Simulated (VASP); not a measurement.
Level of theory: LDA (Ceperley-Alder, Perdew-Zunger), VASP's LDA PAW potentials (set 64) (plane waves; VASP 6.6.1).

Gaps are without spin-orbit coupling.

- volume per atom = 32.46 Å³/atom
- band gap (over mesh and band path) = 4.85 eV
- smallest direct gap (over mesh and band path) = 4.85 eV

**Question.** Which relaxed crystal gives these values?
A) CdS, P6_3mc (186)
B) RbCl, Fm-3m (225)
C) LiH, Fm-3m (225)
D) BaF2, Fm-3m (225)

**Answer.** B, RbCl, Fm-3m (225)
